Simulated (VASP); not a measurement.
All values below come from r2SCAN meta-GGA, VASP's PBE PAW potentials (set 64) (plane waves; VASP).

The input files of a VASP run:

KPOINTS:
```
Automatic mesh
0
G
  18 18 5
0 0 0
```

### INCAR
```
ALGO  =  Normal
EDIFF  =  1E-6
ENCUT  =  400
ISIF  =  2
ISMEAR  =  0
ISPIN  =  2
LASPH  =  .TRUE.
LCHARG  =  .FALSE.
LMAXMIX  =  4
LMIXTAU  =  .TRUE.
LORBIT  =  11
LREAL  =  .FALSE.
LWAVE  =  .FALSE.
METAGGA  =  R2SCAN
NELM  =  100
PREC  =  Accurate
SIGMA  =  0.05
SYSTEM  =  Co
```

POSCAR:
```
Co
1
    2.4635955865     0.0000000000     0.0000000000
   -1.2317977933     2.1335364127     0.0000000000
    0.0000000000     0.0000000000     8.0521054320
Co
4
Direct
  0.6666670000   0.3333330000   0.1279089236
  0.6666670000   0.3333330000   0.6279089236
  0.3333330000   0.6666670000   0.3720910764
  0.3333330000   0.6666670000   0.8720910764
```

POTCAR, in this order: Co (PBE.64 set). Program: vasp_std. The INCAR's line for the spin-polarised start is left out here.

What VASP printed:

### OSZICAR
```
       N       E                     dE             d eps       ncg     rms          rms(c)
DAV:   1     0.188575931286E+03    0.18858E+03   -0.14393E+04 14520   0.192E+03
DAV:   2    -0.458608225319E+02   -0.23444E+03   -0.22771E+03 14790   0.379E+02
DAV:   3    -0.619239337807E+02   -0.16063E+02   -0.15342E+02 17786   0.128E+02
DAV:   4    -0.628338510412E+02   -0.90992E+00   -0.82902E+00 17984   0.267E+01
DAV:   5    -0.628597090648E+02   -0.25858E-01   -0.25838E-01 20654   0.401E+00    0.249E+01
DAV:   6    -0.549644072669E+02    0.78953E+01   -0.81512E+01 16334   0.137E+02    0.148E+01
DAV:   7    -0.519875170094E+02    0.29769E+01   -0.85107E+00 16138   0.435E+01    0.698E+00
DAV:   8    -0.521861943971E+02   -0.19868E+00   -0.58666E-01 17864   0.866E+00    0.282E+00
DAV:   9    -0.521979277561E+02   -0.11733E-01   -0.21981E-01 20746   0.604E+00    0.811E-01
DAV:  10    -0.522166166020E+02   -0.18689E-01   -0.20681E-02 16826   0.189E+00    0.319E-01
DAV:  11    -0.522252501964E+02   -0.86336E-02   -0.11351E-02 20518   0.113E+00    0.180E-01
DAV:  12    -0.522266033365E+02   -0.13531E-02   -0.11244E-03 16720   0.342E-01    0.101E-01
DAV:  13    -0.522266810369E+02   -0.77700E-04   -0.64436E-04 20792   0.248E-01    0.426E-02
DAV:  14    -0.522268250684E+02   -0.14403E-03   -0.16012E-04 21008   0.117E-01    0.223E-02
DAV:  15    -0.522268360875E+02   -0.11019E-04   -0.26017E-05 18530   0.581E-02    0.701E-03
DAV:  16    -0.522268429866E+02   -0.68991E-05   -0.82352E-06 17862   0.278E-02    0.435E-03
DAV:  17    -0.522268418903E+02    0.10963E-05   -0.68021E-07  7806   0.941E-03    0.248E-03
DAV:  18    -0.522268414008E+02    0.48945E-06   -0.19274E-07  7428   0.454E-03
   1 F= -.52226841E+02 E0= -.52225271E+02  d E =-.314012E-02  mag=    -0.0000
```

**OUTCAR**
```
------------------------ aborting loop because EDIFF is reached ----------------------------------------
  FORCE on cell =-STRESS in cart. coord.  units (eV):
  Direction    XX          YY          ZZ          XY          YZ          ZX
  --------------------------------------------------------------------------------------
  Total        0.3834466      0.3834466      0.8557888     -0.0000000      0.0000000     -0.0000000
  in kB       14.5156511     14.5156518     32.3965124     -0.0000000      0.0000000     -0.0000000
  external PRESSURE =      20.4759385 kB  Pullay stress =       0.0000000 kB
  volume of cell :       42.32
      direct lattice vectors                 reciprocal lattice vectors
     2.463595586  0.000000000  0.000000000     0.405910778  0.234352691  0.000000000
    -1.231797793  2.133536413  0.000000000     0.000000000  0.468705382  0.000000000
     0.000000000  0.000000000  8.052105432     0.000000000  0.000000000  0.124191121
 POSITION                                       TOTAL-FORCE (eV/Angst)
 -----------------------------------------------------------------------------------
      1.23180      0.71118      1.02994        -0.000000      0.000000      0.661854
      1.23180      0.71118      5.05599        -0.000000      0.000000      0.661854
     -0.00000      1.42236      2.99612         0.000000     -0.000000     -0.661854
     -0.00000      1.42236      7.02217         0.000000     -0.000000     -0.661854
 -----------------------------------------------------------------------------------
    total drift:                                0.000000     -0.000000      0.000000
  FREE ENERGIE OF THE ION-ELECTRON SYSTEM (eV)
  ---------------------------------------------------
  free  energy   TOTEN  =       -52.2268414008 eV

  energy  without entropy=      -52.2237012852  energy(sigma->0) =      -52.22527134

 total charge

# of ion       s       p       d       tot
------------------------------------------
    1        0.526   0.585   7.238   8.350
    2        0.526   0.585   7.238   8.350
    3        0.526   0.585   7.238   8.350
    4        0.526   0.585   7.238   8.350
--------------------------------------------------
tot          2.103   2.342  28.953  33.398

 magnetization (x)

# of ion       s       p       d       tot
------------------------------------------
    1        0.002  -0.031   1.820   1.791
    2       -0.002   0.031  -1.820  -1.791
    3        0.002  -0.031   1.820   1.791
    4       -0.002   0.031  -1.820  -1.791
--------------------------------------------------
tot          0.000   0.000  -0.000  -0.000
```
(Selected blocks of OUTCAR.)

File OUTCAR:
```
 val. band max:       10.6501534478   @ k =   0.1667   0.1111   0.2000

 cond. band min:      10.6506953879   @ k =   0.4444   0.0556   0.2000


 Fermi energy:        10.6502507105

 spin component 1

 k-point     1 :       0.0000    0.0000    0.0000
  band No.  band energies     occupation
      1       0.8962      1.00000
      2       3.2441      1.00000
      3       3.3586      1.00000
      4       5.1602      1.00000
      5       7.1692      1.00000
      6       7.3283      1.00000
      7       7.3286      1.00000
      8       7.5278      1.00000
      9       7.5281      1.00000
     10       8.0170      1.00000
     11       8.2847      1.00000
     12       8.2847      1.00000
     13       8.8800      1.00000
     14       8.8801      1.00000
     15       9.3208      1.00000
     16       9.8068      1.00000
     17       9.8069      1.00000
     18       9.9113      1.00000
     19       9.9113      1.00000
     20      10.0763      1.00000
     21      11.2757      0.00000
     22      11.2758      0.00000

 k-point     2 :       0.0556    0.0000    0.0000
  band No.  band energies     occupation
      1       1.0127      1.00000
      2       3.3459      1.00000
      3       3.4587      1.00000
      4       5.2266      1.00000
      5       7.1619      1.00000
      6       7.2776      1.00000
      7       7.3765      1.00000
      8       7.4871      1.00000
      9       7.5726      1.00000
     10       7.9153      1.00000
     11       8.2669      1.00000
     12       8.3735      1.00000
     13       8.6796      1.00000
     14       8.8868      1.00000
     15       9.3331      1.00000
     16       9.7450      1.00000
     17       9.7847      1.00000
     18       9.8464      1.00000
     19       9.9679      1.00000
     20      10.2641      1.00000
     21      11.2556      0.00000
     22      11.2590      0.00000

 k-point     3 :       0.1111    0.0000    0.0000
...
```

The run starts from an imposed antiferromagnetic order, with site moments up, down, up, down in the order of the POSCAR. Cobalt's ground state is ferromagnetic, so this is not its ground-state order.

The structure comes from a computed database's Co entry (P-3m1); how it stands against other phases isn't given here. It was relaxed first in the two-atom cell, which can't hold this magnetic order, and then doubled along c without a new relaxation, so forces and stress remain.
